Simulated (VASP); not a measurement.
Consider the following.

```yaml
crystal:
  lattice:
    - [1.79435, -3.10791, 0.00000]
    - [1.79435, 3.10791, 0.00000]
    - [0.00000, 0.00000, 5.96652]
  atoms:
    - { symbol: Hf, position: [0.00000, 0.00000, 0.00000] }
    - { symbol: S, position: [0.33333, 0.66667, 0.24477] }
    - { symbol: S, position: [0.66667, 0.33333, 0.75523] }
```

All values below come from PBEsol GGA, VASP's PBE PAW potentials (set 64) (plane waves; VASP). Settings: 480 eV cut-off, 8×8×4 Γ-centred mesh, Gaussian smearing of 0.050 eV, potentials Hf_pv S.

Without a dispersion term in the relaxation, distances and binding between the weakly bound layers, chains or molecules are unreliable, and so is what depends on them.

**Question.** Give the stress tensor in GPa (positive for a compressed cell).

**Answer.** 
```
-0.72   0.00   0.00
 0.00  -0.72   0.00
 0.00   0.00  -1.24
```
The pressure is its mean diagonal, -0.89 GPa.

The compound is HfS2 in the 1T layered structure. This cell was strained or had an atom moved on purpose.
